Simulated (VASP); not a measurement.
Calculation: r2SCAN meta-GGA, VASP's PBE PAW potentials (set 64) (plane waves; VASP).

VASP ran on this input.

### POSCAR
```
Ti
1.0
 -1.6258200000   1.6258200000   1.6258200000
  1.6258200000  -1.6258200000   1.6258200000
  1.6258200000   1.6258200000  -1.6258200000
Ti
1
Direct
  0.0000000000   0.0000000000   0.0000000000
```

INCAR:
```
SYSTEM = Ti
PREC = Accurate
ENCUT = 400
EDIFF = 1E-6
NELM = 100
ALGO = Normal
LREAL = .FALSE.
LASPH = .TRUE.
ISMEAR = 1
SIGMA = 0.1
METAGGA = R2SCAN
LMIXTAU = .TRUE.
LMAXMIX = 4
LWAVE = .FALSE.
LCHARG = .FALSE.
IBRION = 2
ISIF = 3
NSW = 60
EDIFFG = -0.01
```

KPOINTS:
```
Automatic mesh
0
G
14 14 14
```

POTCAR, in this order: Ti_sv (PBE.64 set). Program: vasp_std.

Problem. Predict the energy per atom (σ→0), volume per atom, band gap (on the k-mesh).

Solution. 
```
Item                                                         Value
------------------------  ----------------------------------------
energy per atom (σ→0)                              -12.806 eV/atom
band gap (on the k-mesh)  none (metal, semimetal or under 0.01 eV)
volume per atom                                      17.19 Å³/atom
```

### OSZICAR
```
...
       N       E                     dE             d eps       ncg     rms          rms(c)
DAV:   1    -0.128059209920E+02   -0.19352E-04   -0.60338E-04  2102   0.402E-01    0.419E-02
DAV:   2    -0.128058934373E+02    0.27555E-04   -0.12373E-04  2154   0.169E-01    0.101E-02
DAV:   3    -0.128058942215E+02   -0.78419E-06   -0.16992E-05  2336   0.254E-02    0.329E-03
DAV:   4    -0.128058968663E+02   -0.26448E-05   -0.18047E-06  1880   0.194E-02    0.308E-03
DAV:   5    -0.128058951527E+02    0.17135E-05   -0.88476E-06  2440   0.266E-02    0.365E-03
DAV:   6    -0.128058957637E+02   -0.61098E-06   -0.36353E-07  1088   0.885E-03
   4 F= -.12805896E+02 E0= -.12805912E+02  d E =-.143448E-05
```

The structure comes from a computed database's Ti entry (Im-3m); how it stands against other phases isn't given here. This run relaxes it. Symmetry was kept, so distortions that lower it aren't found.
